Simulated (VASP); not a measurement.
Level of theory: r2SCAN meta-GGA, VASP's PBE PAW potentials (set 64) (plane waves; VASP 6.6.1).

VASP ran on this input.

File POSCAR:
```
BaS(100) slab
1
    4.5614992657     0.0000000000     0.0000000000
    0.0000000000     4.5614992657     0.0000000000
    0.0000000000     0.0000000000    28.0449081671
Ba S
4 4
Direct
  0.0000000000   0.5000000000   0.3293059313
  0.5000000000   0.0000000000   0.4422609650
  1.0000000000   0.5000000000   0.5577390350
  0.5000000000   0.0000000000   0.6706940687
  0.0000000000   0.5000000000   0.4414687120
  0.5000000000   0.0000000000   0.3293845887
  1.0000000000   0.5000000000   0.6706154113
  0.5000000000   1.0000000000   0.5585312880
```

INCAR:
```
# general
SYSTEM  = BaS(100) slab
PREC    = Normal
ENCUT   = 400
LREAL   = F
LASPH   = T

# electronic loop
EDIFF   = 1E-6
NELM    = 100
NELMIN  = 4
ALGO    = Normal
LMAXMIX = 4
LMIXTAU = T

# smearing
ISMEAR  = 0
SIGMA   = 0.05

# functional
METAGGA = R2SCAN

# output
LWAVE   = F
LCHARG  = F
LORBIT  = 11
LVHAR   = T

# other
LDIPOL  = T
IDIPOL  = 3
DIPOL   = 0.5 0.5 0.5
```

File KPOINTS:
```
Automatic mesh
0
Gamma
5 5 1
0 0 0
```

POTCAR, in this order: Ba_sv S (PBE.64 set). Program: vasp_std. Read from the step before: WAVECAR.

The run wrote:

**OSZICAR**
```
       N       E                     dE             d eps       ncg     rms          rms(c)
DAV:   1    -0.155866691887E+03   -0.15587E+03   -0.99945E-06   360   0.207E-02    0.129E-03
DAV:   2    -0.155866694924E+03   -0.30371E-05   -0.52346E-07   332   0.496E-03    0.409E-04
DAV:   3    -0.155866686599E+03    0.83248E-05   -0.60847E-07   318   0.539E-03    0.371E-04
DAV:   4    -0.155866694680E+03   -0.80806E-05   -0.42233E-07   296   0.456E-03    0.291E-04
DAV:   5    -0.155866682000E+03    0.12680E-04   -0.39112E-07   288   0.448E-03    0.312E-04
DAV:   6    -0.155866697319E+03   -0.15319E-04   -0.48492E-07   312   0.507E-03    0.110E-04
DAV:   7    -0.155866693850E+03    0.34697E-05   -0.20273E-07   272   0.293E-03    0.119E-04
DAV:   8    -0.155866696063E+03   -0.22136E-05   -0.79052E-08   276   0.188E-03    0.126E-04
DAV:   9    -0.155866696790E+03   -0.72706E-06   -0.32418E-08   264   0.135E-03
   1 F= -.15586670E+03 E0= -.15586670E+03  d E =-.599516E-12
```

**OUTCAR**
```
------------------------ aborting loop because EDIFF is reached ----------------------------------------
  FORCE on cell =-STRESS in cart. coord.  units (eV):
  Direction    XX          YY          ZZ          XY          YZ          ZX
  --------------------------------------------------------------------------------------
  Total       -1.9446584     -1.9446584     -0.1443340      0.0000000      0.0000000      0.0000000
  in kB       -5.3393042     -5.3393042     -0.3962871      0.0000000      0.0000000      0.0000000
  external PRESSURE =      -3.6916318 kB  Pullay stress =       0.0000000 kB
  volume of cell :      583.54
      direct lattice vectors                 reciprocal lattice vectors
     4.561499266  0.000000000  0.000000000     0.219226167  0.000000000  0.000000000
     0.000000000  4.561499266  0.000000000     0.000000000  0.219226167  0.000000000
     0.000000000  0.000000000 28.044908167     0.000000000  0.000000000  0.035657097
 POSITION                                       TOTAL-FORCE (eV/Angst)
 -----------------------------------------------------------------------------------
      0.00000      2.28075      9.23535         0.000000     -0.000000      0.015934
      2.28075      0.00000     12.40317         0.000000     -0.000000     -0.001702
      0.00000      2.28075     15.64174         0.000000     -0.000000      0.001702
      2.28075      0.00000     18.80955         0.000000     -0.000000     -0.015934
      0.00000      2.28075     12.38095         0.000000      0.000000      0.026928
      2.28075      0.00000      9.23756        -0.000000     -0.000000     -0.014709
      0.00000      2.28075     18.80735         0.000000      0.000000      0.014709
      2.28075      0.00000     15.66396         0.000000     -0.000000     -0.026928
 -----------------------------------------------------------------------------------
    total drift:                                0.000000     -0.000000      0.000000
  FREE ENERGIE OF THE ION-ELECTRON SYSTEM (eV)
  ---------------------------------------------------
  free  energy   TOTEN  =      -155.8666967902 eV

  energy  without entropy=     -155.8666967902  energy(sigma->0) =     -155.86669679

 total charge

# of ion       s       p       d       tot
------------------------------------------
    1        2.016   5.624   0.237   7.878
    2        2.018   5.634   0.245   7.897
    3        2.018   5.634   0.245   7.897
    4        2.016   5.624   0.237   7.878
    5        1.308   2.450   0.000   3.759
    6        1.309   2.430   0.000   3.739
    7        1.309   2.430   0.000   3.739
    8        1.308   2.450   0.000   3.759
--------------------------------------------------
tot         13.303  32.276   0.966  46.545
```
(Selected blocks of OUTCAR.)

This is a single-point run at fixed positions: its electronic loop converged, and forces of up to 0.027 eV/Å remain on the atoms.

The cell is a thin slab with vacuum, built from BaS (rock salt): (100) face.
